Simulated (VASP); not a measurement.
All values below come from modified Becke-Johnson potential (mBJ), VASP's PBE PAW potentials (set 64) (plane waves; VASP).

VASP input:

**KPOINTS**
```
kpoints
0
Gamma
 10 10 1
0 0 0
```

File KPOINTS_OPT:
```
k-points along high-symmetry lines
7
Line-mode
Reciprocal
  0.000000   0.000000   0.000000 ! GAMMA
  0.500000   0.000000   0.000000 ! M

  0.500000   0.000000   0.000000 ! M
  0.333333   0.333333   0.000000 ! K

  0.333333   0.333333   0.000000 ! K
  0.000000   0.000000   0.000000 ! GAMMA

  0.000000   0.000000   0.000000 ! GAMMA
  0.000000   0.000000   0.500000 ! A

  0.000000   0.000000   0.500000 ! A
  0.500000   0.000000   0.500000 ! L

  0.500000   0.000000   0.500000 ! L
  0.333333   0.333333   0.500000 ! H

  0.333333   0.333333   0.500000 ! H
  0.000000   0.000000   0.500000 ! A

  0.500000   0.000000   0.500000 ! L
  0.500000   0.000000   0.000000 ! M

  0.333333   0.333333   0.500000 ! H
  0.333333   0.333333   0.000000 ! K
```

File POSCAR:
```
C
1
    2.4680300000     0.0000000000     0.0000000000
   -1.2340150000     2.1373770000     0.0000000000
    0.0000000000     0.0000000000    19.9982900000
C
2
Direct
  0.6666670000   0.3333330000   0.0000000000
  0.3333330000   0.6666670000   0.0000000000
```

### INCAR
```
LCHARG=.FALSE.
EDIFF=1E-6   # SCF stop (eV)
NELM=200   # most electronic steps
LWAVE=.FALSE.
ISMEAR=0   # Gaussian
LASPH=.TRUE.   # aspherical one-centre terms
LREAL=.FALSE.   # projection in real space or not
ENCUT=500   # plane-wave cut-off (eV)
SIGMA=0.05   # width (eV)
ALGO=Normal   # blocked Davidson
LMIXTAU=.TRUE.
ISIF=0
METAGGA=MBJ
PREC=Accurate
SYSTEM=C
```

POTCAR, in this order: C (PBE.64 set). Program: vasp_std. Read from the step before: WAVECAR.

The run wrote:

File OSZICAR:
```
...
DAV: 117     0.456980004433E+01   -0.13529E-03   -0.21812E-04   224   0.231E-01    0.130E-03
DAV: 118     0.457001784317E+01    0.21780E-03   -0.79497E-05   224   0.129E-01    0.127E-03
DAV: 119     0.456982035173E+01   -0.19749E-03   -0.17217E-04   224   0.178E-01    0.124E-03
DAV: 120     0.456991005688E+01    0.89705E-04   -0.54324E-05   224   0.126E-01    0.126E-03
DAV: 121     0.456995615705E+01    0.46100E-04   -0.28628E-05   224   0.910E-02    0.125E-03
DAV: 122     0.456984281339E+01   -0.11334E-03   -0.35988E-04   232   0.297E-01    0.121E-03
DAV: 123     0.456999561751E+01    0.15280E-03   -0.11752E-04   224   0.169E-01    0.125E-03
DAV: 124     0.457009579307E+01    0.10018E-03   -0.52689E-05   224   0.136E-01    0.118E-03
DAV: 125     0.456990848760E+01   -0.18731E-03   -0.24560E-04   224   0.240E-01    0.120E-03
DAV: 126     0.457000564695E+01    0.97159E-04   -0.40180E-05   224   0.108E-01    0.121E-03
DAV: 127     0.456851867505E+01   -0.14870E-02   -0.63263E-04   224   0.321E-01    0.124E-03
DAV: 128     0.456838163839E+01   -0.13704E-03   -0.13799E-04   224   0.165E-01    0.140E-03
DAV: 129     0.456849017391E+01    0.10854E-03   -0.59348E-05   224   0.128E-01    0.147E-03
DAV: 130     0.456863989040E+01    0.14972E-03   -0.93729E-05   232   0.159E-01    0.154E-03
DAV: 131     0.456860163746E+01   -0.38253E-04   -0.56228E-05   224   0.120E-01    0.157E-03
DAV: 132     0.456787272410E+01   -0.72891E-03   -0.42178E-04   224   0.281E-01    0.164E-03
DAV: 133     0.456788239356E+01    0.96695E-05   -0.39519E-04   224   0.286E-01    0.176E-03
DAV: 134     0.456802426638E+01    0.14187E-03   -0.74465E-05   224   0.122E-01    0.181E-03
DAV: 135     0.456805896781E+01    0.34701E-04   -0.17776E-05   224   0.754E-02    0.178E-03
DAV: 136     0.456803480254E+01   -0.24165E-04   -0.15490E-04   224   0.177E-01    0.175E-03
DAV: 137     0.456774632395E+01   -0.28848E-03   -0.15986E-04   224   0.189E-01    0.166E-03
DAV: 138     0.456810175619E+01    0.35543E-03   -0.70096E-05   224   0.128E-01    0.160E-03
DAV: 139     0.456887859600E+01    0.77684E-03   -0.15514E-04   224   0.201E-01    0.153E-03
DAV: 140     0.456918367404E+01    0.30508E-03   -0.61072E-05   224   0.118E-01    0.144E-03
DAV: 141     0.456946412007E+01    0.28045E-03   -0.45352E-04   224   0.306E-01    0.142E-03
DAV: 142     0.456981573576E+01    0.35162E-03   -0.21705E-04   224   0.229E-01    0.128E-03
DAV: 143     0.456956768758E+01   -0.24805E-03   -0.19865E-04   224   0.232E-01    0.120E-03
DAV: 144     0.456947806278E+01   -0.89625E-04   -0.65059E-05   224   0.128E-01    0.122E-03
DAV: 145     0.456962787788E+01    0.14982E-03   -0.39751E-04   224   0.329E-01    0.115E-03
DAV: 146     0.456959133591E+01   -0.36542E-04   -0.29567E-04   224   0.255E-01    0.123E-03
DAV: 147     0.456978208339E+01    0.19075E-03   -0.18549E-03   224   0.639E-01    0.111E-03
DAV: 148     0.456915744842E+01   -0.62463E-03   -0.37739E-04   224   0.246E-01    0.124E-03
DAV: 149     0.456936904953E+01    0.21160E-03   -0.27136E-04   224   0.247E-01    0.136E-03
DAV: 150     0.456911065325E+01   -0.25840E-03   -0.25925E-04   224   0.252E-01    0.135E-03
DAV: 151     0.456930865127E+01    0.19800E-03   -0.18789E-04   224   0.229E-01    0.133E-03
DAV: 152     0.456972680614E+01    0.41815E-03   -0.68944E-04   224   0.392E-01    0.118E-03
DAV: 153     0.456993300770E+01    0.20620E-03   -0.11784E-04   224   0.164E-01    0.112E-03
DAV: 154     0.456969583965E+01   -0.23717E-03   -0.37363E-04   224   0.274E-01    0.127E-03
DAV: 155     0.456980254644E+01    0.10671E-03   -0.19357E-04   224   0.210E-01    0.121E-03
DAV: 156     0.456967507639E+01   -0.12747E-03   -0.10440E-04   224   0.141E-01    0.123E-03
DAV: 157     0.456997035680E+01    0.29528E-03   -0.27571E-03   224   0.680E-01    0.120E-03
DAV: 158     0.457037274583E+01    0.40239E-03   -0.44071E-04   224   0.331E-01    0.113E-03
DAV: 159     0.457091498359E+01    0.54224E-03   -0.16595E-04   224   0.196E-01    0.120E-03
DAV: 160     0.457119137763E+01    0.27639E-03   -0.86882E-05   232   0.162E-01    0.116E-03
DAV: 161     0.457146508089E+01    0.27370E-03   -0.16319E-04   224   0.215E-01    0.130E-03
DAV: 162     0.457064615794E+01   -0.81892E-03   -0.38515E-04   224   0.332E-01    0.116E-03
DAV: 163     0.456968066062E+01   -0.96550E-03   -0.39635E-04   224   0.286E-01    0.117E-03
DAV: 164     0.456961291720E+01   -0.67743E-04   -0.87187E-05   224   0.133E-01    0.124E-03
DAV: 165     0.456941986704E+01   -0.19305E-03   -0.63761E-05   224   0.108E-01    0.132E-03
DAV: 166     0.456950924745E+01    0.89380E-04   -0.49869E-05   224   0.105E-01    0.131E-03
DAV: 167     0.456974994452E+01    0.24070E-03   -0.66509E-05   224   0.126E-01    0.122E-03
DAV: 168     0.456979295138E+01    0.43007E-04   -0.40913E-05   224   0.101E-01    0.120E-03
DAV: 169     0.456974072371E+01   -0.52228E-04   -0.15593E-05   224   0.636E-02    0.123E-03
DAV: 170     0.456967902799E+01   -0.61696E-04   -0.35562E-05   224   0.958E-02    0.128E-03
DAV: 171     0.457018874483E+01    0.50972E-03   -0.15736E-04   224   0.216E-01    0.127E-03
DAV: 172     0.457012076231E+01   -0.67983E-04   -0.69440E-05   224   0.135E-01    0.120E-03
DAV: 173     0.457019667074E+01    0.75908E-04   -0.63273E-05   224   0.139E-01    0.123E-03
DAV: 174     0.457015076639E+01   -0.45904E-04   -0.11749E-04   232   0.193E-01    0.125E-03
DAV: 175     0.457025042257E+01    0.99656E-04   -0.47632E-05   224   0.117E-01    0.126E-03
DAV: 176     0.457019352854E+01   -0.56894E-04   -0.35133E-05   224   0.983E-02    0.130E-03
DAV: 177     0.456978582049E+01   -0.40771E-03   -0.15347E-04   224   0.195E-01    0.129E-03
DAV: 178     0.456980098962E+01    0.15169E-04   -0.63041E-05   224   0.132E-01    0.135E-03
DAV: 179     0.456978976719E+01   -0.11222E-04   -0.30868E-05   224   0.918E-02    0.135E-03
DAV: 180     0.456983384092E+01    0.44074E-04   -0.13016E-05   224   0.612E-02    0.135E-03
DAV: 181     0.457002758479E+01    0.19374E-03   -0.60633E-05   224   0.120E-01    0.127E-03
DAV: 182     0.456973253111E+01   -0.29505E-03   -0.22595E-04   224   0.227E-01    0.139E-03
DAV: 183     0.457005839890E+01    0.32587E-03   -0.15753E-04   224   0.189E-01    0.126E-03
DAV: 184     0.457016525388E+01    0.10685E-03   -0.37059E-05   224   0.100E-01    0.123E-03
DAV: 185     0.456971863114E+01   -0.44662E-03   -0.22475E-04   224   0.209E-01    0.138E-03
DAV: 186     0.456956082648E+01   -0.15780E-03   -0.11005E-04   224   0.156E-01    0.140E-03
DAV: 187     0.456985408316E+01    0.29326E-03   -0.23671E-04   224   0.253E-01    0.132E-03
DAV: 188     0.456993829459E+01    0.84211E-04   -0.12900E-04   224   0.169E-01    0.138E-03
DAV: 189     0.456996466707E+01    0.26372E-04   -0.22657E-05   224   0.814E-02    0.135E-03
DAV: 190     0.456969724204E+01   -0.26743E-03   -0.52456E-05   224   0.112E-01    0.137E-03
DAV: 191     0.456966918148E+01   -0.28061E-04   -0.21471E-04   224   0.209E-01    0.141E-03
DAV: 192     0.456928203173E+01   -0.38715E-03   -0.31227E-04   224   0.263E-01    0.125E-03
DAV: 193     0.456916269512E+01   -0.11934E-03   -0.96445E-05   224   0.170E-01    0.129E-03
DAV: 194     0.456911003001E+01   -0.52665E-04   -0.33250E-05   224   0.941E-02    0.132E-03
DAV: 195     0.456913626927E+01    0.26239E-04   -0.23389E-05   224   0.802E-02    0.131E-03
DAV: 196     0.456936025701E+01    0.22399E-03   -0.37092E-04   224   0.340E-01    0.127E-03
DAV: 197     0.457003747386E+01    0.67722E-03   -0.28422E-04   224   0.266E-01    0.126E-03
DAV: 198     0.457004595059E+01    0.84767E-05   -0.45699E-05   224   0.108E-01    0.125E-03
DAV: 199     0.456973971693E+01   -0.30623E-03   -0.27359E-04   224   0.235E-01    0.116E-03
DAV: 200     0.456922144900E+01   -0.51827E-03   -0.29357E-04   232   0.273E-01
   1 F= 0.45692214E+01 E0= 0.45692214E+01  d E =-.133327E-13
       N       E                     dE             ncg
       N       E                     dE             ncg
       N       E                     dE             ncg
       N       E                     dE             ncg
       N       E                     dE             ncg
```

**OUTCAR**
```
------------------------ aborting loop EDIFF was not reached (unconverged)  ----------------------------
  volume of cell :      105.49
      direct lattice vectors                 reciprocal lattice vectors
     2.468030000  0.000000000  0.000000000     0.405181461  0.233931590  0.000000000
    -1.234015000  2.137377000  0.000000000     0.000000000  0.467863180  0.000000000
     0.000000000  0.000000000 19.998290000     0.000000000  0.000000000  0.050004275
 POSITION                                       TOTAL-FORCE (eV/Angst)
 -----------------------------------------------------------------------------------
      1.23402      0.71246      0.00000         0.000000     -0.000000      0.000000
     -0.00000      1.42492      0.00000        -0.000000      0.000000     -0.000000
 -----------------------------------------------------------------------------------
    total drift:                                0.000000      0.000000     -0.000000
  FREE ENERGIE OF THE ION-ELECTRON SYSTEM (eV)
  ---------------------------------------------------
  free  energy   TOTEN  =         4.5692214490 eV

  energy  without entropy=        4.5692214490  energy(sigma->0) =        4.56922145

     CMBJ =    1.0000

     CMBJA=   -0.0120

     CMBJB=    1.0230

     CMBJE=    0.5000

    CMBJ =    2.0000
```
(Selected blocks of OUTCAR.)

**stdout**
```
...
DAV: 192     0.456928203173E+01   -0.38715E-03   -0.31227E-04   224   0.263E-01    0.125E-03
DAV: 193     0.456916269512E+01   -0.11934E-03   -0.96445E-05   224   0.170E-01    0.129E-03
DAV: 194     0.456911003001E+01   -0.52665E-04   -0.33250E-05   224   0.941E-02    0.132E-03
DAV: 195     0.456913626927E+01    0.26239E-04   -0.23389E-05   224   0.802E-02    0.131E-03
DAV: 196     0.456936025701E+01    0.22399E-03   -0.37092E-04   224   0.340E-01    0.127E-03
DAV: 197     0.457003747386E+01    0.67722E-03   -0.28422E-04   224   0.266E-01    0.126E-03
DAV: 198     0.457004595059E+01    0.84767E-05   -0.45699E-05   224   0.108E-01    0.125E-03
DAV: 199     0.456973971693E+01   -0.30623E-03   -0.27359E-04   224   0.235E-01    0.116E-03
DAV: 200     0.456922144900E+01   -0.51827E-03   -0.29357E-04   232   0.273E-01

 -----------------------------------------------------------------------------
|                                                                             |
|           W    W    AA    RRRRR   N    N  II  N    N   GGGG   !!!           |
|           W    W   A  A   R    R  NN   N  II  NN   N  G    G  !!!           |
|           W    W  A    A  R    R  N N  N  II  N N  N  G       !!!           |
|           W WW W  AAAAAA  RRRRR   N  N N  II  N  N N  G  GGG   !            |
|           WW  WW  A    A  R   R   N   NN  II  N   NN  G    G                |
|           W    W  A    A  R    R  N    N  II  N    N   GGGG   !!!           |
|                                                                             |
|     The electronic self-consistency was not achieved in the given           |
|     number of steps (NELM). The forces and other quantities evaluated       |
|     might not be reliable so examine the results carefully. If you find     |
|     spurious results, we suggest increasing NELM, if you were close to      |
|     convergence or switching to a different ALGO or adjusting the           |
|     density mixing parameters otherwise.                                    |
|                                                                             |
 -----------------------------------------------------------------------------

   1 F= 0.45692214E+01 E0= 0.45692214E+01  d E =-.133327E-13
 Start KPOINTS_OPT (optional k-point list driver)
k-point batch [1-14\63]
       N       E                     dE             ncg
k-point batch [15-28\63]
       N       E                     dE             ncg
k-point batch [29-42\63]
       N       E                     dE             ncg
k-point batch [43-56\63]
       N       E                     dE             ncg
k-point batch [57-63\63]
       N       E                     dE             ncg
```

Convergence was not reached.

mBJ is a potential without an energy functional, so its total energy has no meaning. Its parameter c (CMBJ) is set by an average over the whole cell, which is ill-defined with a wide vacuum; here it ends at 2.0000. The levels of this unconverged run can't be trusted either.

The cell is a single flat sheet of graphene with vacuum, run without spin polarization. The cell's shape comes from a PBE relaxation.
